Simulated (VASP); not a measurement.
# Pa (P6_3/mmc) in VASP: settings compared

The runs below take Pa through single point, with PBEsol, r2SCAN.

All numbers are computed with VASP 6.6.1; they aren't measurements. Logs are shortened: lines on timing, memory, paths and dates and some standing lists are left out, and cuts for length are marked.

## 1. The cell of the first run

Symmetry: P6_3/mmc, No. 194, hexagonal system. The conventional cell has a = 3.343 Å, b = 3.343 Å, c = 10.827 Å, α = 90.00°, β = 90.00°, γ = 120.00°. Pa (site symmetry -3m) has 12 Pa at 3.32 to 3.34 Å within 4.4 Å. Within 4.4 Å of Pa (site symmetry -6m2) lie 12 Pa at 3.32 to 3.34 Å.

This isn't the form of Pa at room conditions, which is tetragonal.

## 2. Single point, PBEsol

Input file INCAR:

```
  PREC = Accurate
  ENCUT = 500
  EDIFF = 1E-6
  ISMEAR = -1
  SIGMA = 0.0158
  LREAL = False
  LASPH = True
  NELM = 200
  ALGO = Normal
  ISIF = 2
  LWAVE = False
  LCHARG = False
  GGA = PS
  NBANDS = 34
  GGA_COMPAT = False
  LMAXMIX = 6
```

Input file KPOINTS:

```
regular mesh
0
Gamma
  6 6 2
```

Input file POSCAR:

```
Pa
1.0
    1.6716880000      2.8954470000      0.0000000000
   -1.6716880000      2.8954470000      0.0000000000
    0.0000000000      0.0000000000     10.8269980000
Pa
4
Direct
    0.0000000000      0.0000000000      0.0000000000
    0.0000000000      0.0000000000      0.5000000000
    0.3333300000      0.3333400000      0.7500000000
    0.6666600000      0.6666700000      0.2500000000
```

Potentials or basis: VASP PAW PBE potentials, release 64 (Pa).

Run with:

```sh
$ cat potpaw_PBE.64/Pa/POTCAR > POTCAR
$ mpirun -np 1 vasp_std > vasp.out
```

OUTCAR:

```text
PREC = Accurate
   ENCUT = 500
   EDIFF = 1E-6
   ISMEAR = -1
   LREAL = False
   LASPH = True
   NELM = 200
   ISIF = 2
   GGA = PS

 ion  position               nearest neighbor table
   1  0.000  0.000  0.000-   4 3.32   3 3.32   4 3.32   3 3.32   4 3.32   3 3.32
   2  0.000  0.000  0.500-   4 3.32   3 3.32   4 3.32   3 3.32   4 3.32   3 3.32
   3  0.333  0.333  0.750-   1 3.32   2 3.32   1 3.32   2 3.32   1 3.32   2 3.32
   4  0.667  0.667  0.250-   1 3.32   2 3.32   1 3.32   2 3.32   1 3.32   2 3.32

  LATTYP: Found a hexagonal cell.
 ALAT       =     3.3433746573
 C/A-ratio  =     3.2383442210

  Lattice vectors:

 A1 = (   1.6716880000,  -2.8954470000,   0.0000000000)
 A2 = (   1.6716880000,   2.8954470000,   0.0000000000)
 A3 = (   0.0000000000,   0.0000000000,  10.8269980000)

Analysis of symmetry for initial positions (statically):
=====================================================================
 Subroutine PRICEL returns:
 Original cell was already a primitive cell.

 Routine SETGRP: Setting up the symmetry group for a
 hexagonal supercell.

 Subroutine GETGRP returns: Found  4 space group operations
 (whereof  2 operations were pure point group operations)
 out of a pool of 24 trial point group operations.

The static configuration has the point symmetry C_2 .
 The point group associated with its full space group is C_2v.

Analysis of symmetry for dynamics (positions and initial velocities):
=====================================================================
 Subroutine PRICEL returns:
 Original cell was already a primitive cell.

 Routine SETGRP: Setting up the symmetry group for a
 hexagonal supercell.

 Subroutine GETGRP returns: Found  4 space group operations
 (whereof  2 operations were pure point group operations)
 out of a pool of 24 trial point group operations.

The dynamic configuration has the point symmetry C_2 .
 The point group associated with its full space group is C_2v.

 Subroutine INISYM returns: Found  4 space group operations
 (whereof  2 operations are pure point group operations),
 and found     1 'primitive' translations

----------------------------------------------------------------------------------------

                                     Primitive cell

  volume of cell :     104.8115

  direct lattice vectors                    reciprocal lattice vectors
     1.671688000  2.895447000  0.000000000     0.299098875  0.172684908  0.000000000
    -1.671688000  2.895447000  0.000000000    -0.299098875  0.172684908  0.000000000
     0.000000000  0.000000000 10.826998000     0.000000000  0.000000000  0.092361705

  length of vectors
     3.343374657  3.343374657 10.826998000     0.345369678  0.345369678  0.092361705

  position of ions in fractional coordinates (direct lattice)
     0.000000000  0.000000000  0.000000000
     0.000000000  0.000000000  0.500000000
     0.333330000  0.333340000  0.750000000
     0.666660000  0.666670000  0.250000000

  ion indices of the primitive-cell ions
   primitive index   ion index
                 1           1
                 2           2
                 3           3
                 4           4

----------------------------------------------------------------------------------------

 KPOINTS: regular mesh

Automatic generation of k-mesh.
 Grid dimensions read from file:
 generate k-points for:    6    6    2

 Generating k-lattice:

  Cartesian coordinates                     Fractional coordinates (reciprocal lattice)
     0.049849812  0.028780818  0.000000000     0.166666667 -0.000000000  0.000000000
    -0.049849812  0.028780818  0.000000000    -0.000000000  0.166666667  0.000000000
     0.000000000  0.000000000  0.046180853     0.000000000  0.000000000  0.500000000

  Length of vectors
     0.057561613  0.057561613  0.046180853

  Shift w.r.t. Gamma in fractional coordinates (k-lattice)
     0.000000000  0.000000000  0.000000000

 Subroutine IBZKPT returns following result:
 ===========================================

 Found     26 irreducible k-points:

 Following reciprocal coordinates:
            Coordinates               Weight
  0.000000  0.000000  0.000000      1.000000
  0.166667 -0.000000  0.000000      4.000000
  0.166667  0.166667  0.000000      2.000000
  0.333333  0.000000  0.000000      4.000000
  0.333333  0.333333  0.000000      2.000000
  0.500000 -0.000000  0.000000      2.000000
[... 16 lines left out ...]
  0.500000  0.166667  0.500000      4.000000
  0.333333  0.500000  0.500000      4.000000
 [... further k-points ...]
   k-points           NKPTS =     26   k-points in BZ     NKDIM =     26   number of bands    NBANDS=     34
   number of dos      NEDOS =    301   number of ions     NIONS =      4
   total plane-waves  NPLWV =  46080
   dimension x,y,z NGX =    24 NGY =   24 NGZ =   80
   dimension x,y,z NGXF=    48 NGYF=   48 NGZF=  160
   ions per type =               4
   NGX,Y,Z   is equivalent  to a cutoff of  11.93, 11.93, 12.28 a.u.
   NGXF,Y,Z  is equivalent  to a cutoff of  23.87, 23.87, 24.57 a.u.
 SYSTEM =  unknown system
   PREC   = accura    normal or accurate (medium, high low for compatibility)
   ISTART =      0    job   : 0-new  1-cont  2-samecut
   ICHARG =      2    charge: 1-file 2-atom 10-const
   ISPIN  =      1    spin polarized calculation?
   LNONCOLLINEAR =      F non collinear calculations
   LSORBIT =      F    spin-orbit coupling
   LASPH  =      T    aspherical Exc in radial PAW
   ENCUT  =  500.0 eV  36.75 Ry    6.06 a.u.   6.10  6.10 19.74*2*pi/ulx,y,z
   NELM   =    200;   NELMIN=  2; NELMDL= -5     # of ELM steps
   EDIFF  = 0.1E-05   stopping-criterion for ELM
   LREAL  =      F    real-space projection
   EDIFFG = 0.1E-04   stopping-criterion for IOM
   NSW    =      0    number of steps for IOM
   IBRION =     -1    ionic relax: 0-MD 1-quasi-New 2-CG
   NFREE  =      0    steps in history (QN), initial steepest desc. (CG)
   ISIF   =      2    stress and relaxation
   ISYM   =      2    0-nonsym 1-usesym 2-fastsym
   POTIM  = 0.5000    time-step for ionic-motion
   TEBEG  =    0.0;   TEEND  =   0.0 temperature during run
   PSTRESS=    0.0 pullay stress
   NELECT =      52.0000    total number of electrons
   NUPDOWN=      -1.0000    fix difference up-down
   EMIN   =  10.00;   EMAX   =-10.00  energy-range for DOS
   EFERMI =   0.00;   METHOD = LEGACY
   ISMEAR =    -1;   SIGMA  =   0.02  broadening in eV -4-tet -1-fermi 0-gaus
   EFERMI_NEDOS =   21; number of points for ismear=-14 and -15
   IALGO  =     38    algorithm
   IMIX   =      4    mixing-type and parameters
     AMIX     =   0.40;   BMIX     =  1.00
     AMIX_MAG =   1.60;   BMIX_MAG =  1.00
  volume/ion in A,a.u.               =      26.20       176.83
  Fermi-wavevector in a.u.,A,eV,Ry     =   1.296004  2.449092 22.852701  1.679626
  Thomas-Fermi vector in A             =   2.427488
   LORBIT       =      0    0 simple, 1 ext, 2 COOP (PROOUT), +10 PAW based schemes
   GGA     = PS    functional components
   LHFCALC =     F    Hartree Fock is set to
   AEXX    =    0.0000 exact exchange contribution
   IVDW    =     0    specifies the selected vdW correction
   LEPSILON=     F    determine dielectric tensor
   LRPA    =     F    only Hartree local field effects (RPA)
 non-spin polarized calculation
  energy-cutoff  :      500.00
  volume of cell :      104.81
 maximum number of plane-waves:      2706
   NGX = 13   NGY = 13   NGZ = 39

 number of electron      52.0000006 magnetization

 Free energy of the ion-electron system (eV)
  ---------------------------------------------------
  ext. energy  EPLUGINS =         0.00000000
  ---------------------------------------------------
  free energy    TOTEN  =       -40.47002275 eV

  energy without entropy =      -40.45769923  energy(sigma->0) =      -40.46386099

 E-fermi :  12.3518     XC(G=0): -12.0115

 val. band max:       12.3419512858   @ k =   0.5000   0.1667   0.5000
 cond. band min:      12.3608164334   @ k =  -0.3333   0.3333   0.5000
 fundamental gap:      0.0188651476
 Fermi energy:        12.3517969299

 k-point     1 :       0.0000    0.0000    0.0000
  band No.  band energies     occupation
      1     -29.9411      2.00000
      2     -29.7662      2.00000
      3     -29.7299      2.00000
      4     -29.5458      2.00000
      5      -8.0294      2.00000
      6      -6.5399      2.00000
[... 26 lines left out ...]
     33      12.8953      0.00000
     34      12.9419      0.00000

 k-point     2 :       0.1667   -0.0000    0.0000
  band No.  band energies     occupation
      1     -29.8592      2.00000
      2     -29.7051      2.00000
      3     -29.6687      2.00000
      4     -29.5074      2.00000
      5      -7.7810      2.00000
      6      -6.6776      2.00000
[... 26 lines left out ...]
     33      12.9032      0.00000
     34      13.0656      0.00000

 k-point     3 :       0.1667    0.1667    0.0000
  band No.  band energies     occupation
      1     -29.8592      2.00000
      2     -29.7051      2.00000
      3     -29.6687      2.00000
      4     -29.5074      2.00000
      5      -7.7810      2.00000
      6      -6.6776      2.00000
[... 26 lines left out ...]
     33      12.8948      0.00000
     34      13.0589      0.00000

 k-point     4 :       0.3333    0.0000    0.0000
  band No.  band energies     occupation
      1     -29.6774      2.00000
      2     -29.5798      2.00000
      3     -29.5433      2.00000
      4     -29.4432      2.00000
      5      -7.4970      2.00000
      6      -7.4918      2.00000
[... 26 lines left out ...]
     33      12.9620      0.00000
     34      13.0101      0.00000

 k-point     5 :       0.3333    0.3333    0.0000
  band No.  band energies     occupation
      1     -29.6774      2.00000
      2     -29.5798      2.00000
      3     -29.5433      2.00000
      4     -29.4432      2.00000
      5      -7.4970      2.00000
      6      -7.4918      2.00000
[... 621 lines left out ...]
 k-point    22 :      -0.1667    0.1667    0.5000
  band No.  band energies     occupation
      1     -29.6886      2.00000
      2     -29.6886      2.00000
      3     -29.4962      2.00000
      4     -29.4962      2.00000
      5      -7.3290      2.00000
      6      -7.3290      2.00000
[... 26 lines left out ...]
     33      13.1902      0.00000
     34      13.2081      0.00000

 k-point    23 :       0.5000    0.1667    0.5000
  band No.  band energies     occupation
      1     -29.5481      2.00000
      2     -29.5481      2.00000
      3     -29.4470      2.00000
      4     -29.4470      2.00000
      5      -7.5835      2.00000
      6      -7.5835      2.00000
[... 26 lines left out ...]
     33      13.2000      0.00000
     34      13.2015      0.00000

 k-point    24 :       0.3333    0.5000    0.5000
  band No.  band energies     occupation
      1     -29.5481      2.00000
      2     -29.5481      2.00000
      3     -29.4470      2.00000
      4     -29.4470      2.00000
      5      -7.5835      2.00000
      6      -7.5835      2.00000
[... 26 lines left out ...]
     33      13.2008      0.00000
     34      13.2058      0.00000

 [... further k-points ...]

------------------------ aborting loop because EDIFF is reached ----------------------------------------

  FORCE on cell =-STRESS in cart. coord.  units (eV):
  Direction    XX          YY          ZZ          XY          YZ          ZX
  --------------------------------------------------------------------------------------
  -------------------------------------------------------------------------------------
  Total       -8.4626488     -8.4626754      0.5776186      0.0000000      0.0000000      0.0000000
  in kB     -129.3623818   -129.3627886      8.8296372      0.0000000      0.0000000      0.0000000
  external PRESSURE =     -83.2985111 kB  Pullay stress =       0.0000000 kB

 VOLUME and BASIS-vectors are now :
 -----------------------------------------------------------------------------
  energy-cutoff  :      500.00
  volume of cell :      104.81
      direct lattice vectors                 reciprocal lattice vectors
     1.671688000  2.895447000  0.000000000     0.299098875  0.172684908  0.000000000
    -1.671688000  2.895447000  0.000000000    -0.299098875  0.172684908  0.000000000
     0.000000000  0.000000000 10.826998000     0.000000000  0.000000000  0.092361705

 POSITION                                       TOTAL-FORCE (eV/Angst)
 -----------------------------------------------------------------------------------
      0.00000      0.00000      0.00000         0.000038      0.000000      0.000000
      0.00000      0.00000      5.41350         0.000038      0.000000      0.000000
     -0.00002      1.93031      8.12025        -0.000038      0.000039      0.000000
     -0.00002      3.86059      2.70675        -0.000038     -0.000039     -0.000000
 -----------------------------------------------------------------------------------
    total drift:                               -0.000058      0.000000     -0.000000

  FREE ENERGIE OF THE ION-ELECTRON SYSTEM (eV)
  ---------------------------------------------------
  free  energy   TOTEN  =       -40.4700227518 eV

  energy  without entropy=      -40.4576992323  energy(sigma->0) =      -40.46386099
```

Run time: 4.6 min. Hardware: 1 thread of Intel Xeon 8259CL, shared host; peak memory 0.25 GiB.

Results:

```yaml
Free_energy: -40.4700 eV
Pressure: -8.3 GPa
Band_gap_on_the_k_mesh: zero (bands 26 and 27 overlap by 0.66 eV)
```

Caveat: the k points lie up to 0.36 Å⁻¹ apart, too coarse for converged energies and pressures of a metal; the PAW data sets were made with another functional, which shifts forces and pressure a little; spin-orbit coupling is left out, which moves the levels of the heavy elements.

## 3. Single point, r2SCAN

POSCAR is that of step 2.

Input file INCAR.step1:

```
PREC = Accurate
ENCUT = 800
ISMEAR = -1
SIGMA = 0.0158
LREAL = False
LASPH = True
NELM = 200
NBANDS = 34
GGA = PE
ALGO = Normal
EDIFF = 1E-5
LWAVE = True
LCHARG = False
GGA_COMPAT = False
LMAXMIX = 6
```

Input file INCAR.step2:

```
PREC = Accurate
ENCUT = 800
EDIFF = 1E-6
ISMEAR = -1
SIGMA = 0.0158
LREAL = False
LASPH = True
NELM = 200
ALGO = Normal
ISIF = 2
LWAVE = False
LCHARG = True
METAGGA = R2SCAN
LMIXTAU = True
LELF = True
LVHAR = True
NBANDS = 34
ISTART = 1
GGA_COMPAT = False
LMAXMIX = 6
```

Input file KPOINTS:

```
Automatic mesh
0
Gamma
  6 6 2
```

Potentials or basis: VASP PAW PBE potentials, release 64 (Pa).

Run with:

```sh
$ cat potpaw_PBE.64/Pa/POTCAR > POTCAR
$ cp INCAR.step1 INCAR
$ mpirun -np 1 vasp_std > vasp.out
$ cp INCAR.step2 INCAR
$ mpirun -np 1 vasp_std > vasp.out
```

Wall time 20 min (1 thread of Intel Xeon 8259CL, shared host); peak memory 0.44 GiB.

The run converged. Its results:

| Property | Result |
| --- | --- |
| Free energy | -307.0571 eV |
| Pressure | -4.4 GPa |
| Band gap on the k mesh | zero (bands 26 and 27 overlap by 0.77 eV) |

Stress tensor (GPa, compression positive):
```
-9.86  0.00  0.00
 0.00 -9.86  0.00
 0.00  0.00  6.65
```

Levels at points of the mesh, in eV from the Fermi level:
```
           k point  band 22  band 23  band 24  band 25  band 26  band 27  band 28  band 29  band 30  band 31
(0.00, 0.00, 0.00)    -1.04    -0.70    -0.62    -0.43    -0.08     0.39     0.41     0.41     0.43     0.43
(0.50, 0.00, 0.00)    -1.57    -1.56    -0.70    -0.31    -0.26     0.50     0.67     0.69     0.69     0.78
(0.50, 0.50, 0.00)    -1.57    -1.56    -0.70    -0.31    -0.26     0.50     0.67     0.69     0.69     0.78
(0.00, 0.00, 0.50)    -1.24    -0.75    -0.75    -0.02    -0.02     0.42     0.42     0.42     0.42     0.55
(0.50, 0.00, 0.50)    -2.85    -0.97    -0.97     0.04     0.04     0.66     0.66     0.74     0.74     0.81
(0.50, 0.50, 0.50)    -2.85    -0.97    -0.97     0.04     0.04     0.66     0.66     0.74     0.74     0.81
```

Caveat: the k points lie up to 0.36 Å⁻¹ apart, too coarse for converged energies and pressures of a metal; the PAW data sets were made with another functional, which shifts forces and pressure a little; spin-orbit coupling is left out, which moves the levels of the heavy elements.

[end of part 1 of 2]

The gap in the log of VASP goes by the Fermi energy; the results here count the filled bands.